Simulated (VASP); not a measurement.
A cell of CeO2 (fluorite) near equilibrium:

```yaml
crystal:
  lattice:
    - [0.00000, 2.73182, 2.73182]
    - [2.73182, 0.00000, 2.73182]
    - [2.73182, 2.73182, 0.00000]
  atoms:
    - { symbol: Ce, position: [0.00000, 0.00000, 0.00000] }
    - { symbol: O, position: [0.25000, 0.25000, 0.25000] }
    - { symbol: O, position: [0.75000, 0.75000, 0.75000] }
```

All values below come from PBE GGA, VASP's PBE PAW potentials (set 64) (plane waves; VASP 6.6.1).

| run | ΔE (meV/atom) | σxx | σyy | σzz | largest shear component, with its sign (GPa) | largest force (eV/Å) | gap (eV) |
|---|---|---|---|---|---|---|---|
| as it is | 0.0 | -0.06 | -0.06 | -0.06 | 0.00 | 0.000 | 1.98 |
| after one change | 1.9 | 0.16 | 0.16 | 0.03 | 1.51 | 0.031 | 1.93 |
Stress is in GPa, positive when the cell is compressed; gaps are those on the k-mesh, and 0.00 means metallic.

Q: Which change was made?
A. shear strain γ_xy = -3.0 %
B. shear strain γ_xy = -0.5 %
C. shear strain γ_xz = +1.0 %
D. uniaxial strain of -1.5 % along y

A: A, shear strain γ_xy = -3.0 %

The compound is CeO2 in the fluorite structure. The run is not spin-polarised, so no magnetic state was tried.
